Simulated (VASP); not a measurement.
OSZICAR of a VASP run on TaSe$_{2}$ (space group R-3m):

OSZICAR:
```
       N       E                     dE             d eps       ncg     rms          rms(c)
DAV:   1     0.125933973716E+03    0.12593E+03   -0.10044E+04  5766   0.111E+03
DAV:   2    -0.193029195743E+02   -0.14524E+03   -0.14381E+03  7490   0.278E+02
DAV:   3    -0.246253171832E+02   -0.53224E+01   -0.52819E+01  7525   0.527E+01
DAV:   4    -0.246747857888E+02   -0.49469E-01   -0.49391E-01  7344   0.536E+00
DAV:   5    -0.246754127476E+02   -0.62696E-03   -0.62553E-03  7683   0.532E-01    0.164E+01
DAV:   6    -0.237550711165E+02    0.92034E+00   -0.58517E+00  6666   0.144E+01    0.772E+00
DAV:   7    -0.236144827388E+02    0.14059E+00   -0.14055E+00  6394   0.577E+00    0.377E+00
DAV:   8    -0.235717264717E+02    0.42756E-01   -0.22056E-01  7353   0.313E+00    0.506E-01
DAV:   9    -0.235703382633E+02    0.13882E-02   -0.73248E-03  7128   0.637E-01    0.162E-01
DAV:  10    -0.235700149002E+02    0.32336E-03   -0.21153E-03  6986   0.329E-01    0.536E-02
DAV:  11    -0.235700537121E+02   -0.38812E-04   -0.24934E-04  7245   0.103E-01    0.365E-02
DAV:  12    -0.235700286680E+02    0.25044E-04   -0.70803E-05  6931   0.611E-02    0.126E-02
DAV:  13    -0.235700383850E+02   -0.97170E-05   -0.15414E-05  6909   0.270E-02    0.150E-03
DAV:  14    -0.235700381676E+02    0.21742E-06   -0.54147E-07  7517   0.518E-03    0.885E-04
DAV:  15    -0.235700382320E+02   -0.64407E-07   -0.19881E-08  4641   0.103E-03
   1 F= -.23570038E+02 E0= -.23570038E+02  d E =0.000000E+00
```

Task: Which electronic solver shows in the log?

Result: It is blocked Davidson (ALGO = Normal, or the opening steps of other solvers). The INCAR had ALGO = Normal.

Task: Can the final energy be trusted as converged?

Result: The calculation finished and met its thresholds. It stopped with EDIFF = 1E-7, NELM = 100 (LDA (Ceperley-Alder, Perdew-Zunger), plane waves, VASP's LDA PAW potentials (set 64)).

The structure comes from a computed database's TaSe2 entry (R-3m); how it stands against other phases isn't given here. It was relaxed first, which changed the volume by -11 %. The electron count is odd and the run is not spin-polarised, which forces a metal.
